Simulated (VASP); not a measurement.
Write the native input for VASP 6.6.1 that does the following.

```
Task                   : single point
Functional             : PBE
Potentials or basis    : VASP PAW PBE potentials, release 64 (Be, Au)
Cutoff                 : 520 eV
k mesh                 : 6 × 6 × 6
Occupations            : gaussian, width 0.1 eV
Spin                   : no spin polarisation
Dipole correction      : no
Further INCAR settings : ALGO = Normal; EDIFF = 1e-07; NBANDS = 14
```

The structure of Be2Au lies in POSCAR:

```
Be2Au
1.0
    0.0000000000      2.5037959100      2.5037959100
    2.5037959100      0.0000000000      2.5037959100
    2.5037959100      2.5037959100      0.0000000000
Be Au
2 1
Direct
    0.2500000000      0.2500000000      0.2500000000
    0.7500000000      0.7500000000      0.7500000000
    0.0000000000      0.0000000000      0.0000000000
```

The cell was built by a generator and needn't be a form met in nature.

The cell isn't the ideal one: species swapped into the EuF2 type (Fm-3m, No. 225).

These files were run (other wordings do the same):

INCAR

```
PREC = Accurate ; ENCUT = 520
EDIFF = 1E-7 ; ISMEAR = 0
SIGMA = 0.1 ; LREAL = False
LASPH = True ; NELM = 100
ALGO = Normal ; ISIF = 2
LWAVE = False ; LCHARG = True
GGA = PE ; LELF = True
LVHAR = True ; NBANDS = 14
```

KPOINTS

```
regular mesh
0
Gamma
  6 6 6
```

Potentials or basis: VASP PAW PBE potentials, release 64 (Be, Au).

Command:

```sh
$ cat potpaw_PBE.64/Be/POTCAR potpaw_PBE.64/Au/POTCAR > POTCAR
$ mpirun -np 1 vasp_std > vasp.out
```

Results of the run:

```
Pressure               : 51.3 GPa
Band gap on the k mesh : none (metal or under the smearing width)
```

Caveat: the k mesh is coarse (spacing up to 0.36 Å⁻¹), so the values aren't converged; the pressure on the cell as given is tens of GPa.

It took 4.8 s on 1 thread of Intel(R) Xeon(R) 6975P-C (Granite Rapids), with other jobs on the host, peak memory 0.15 GiB.
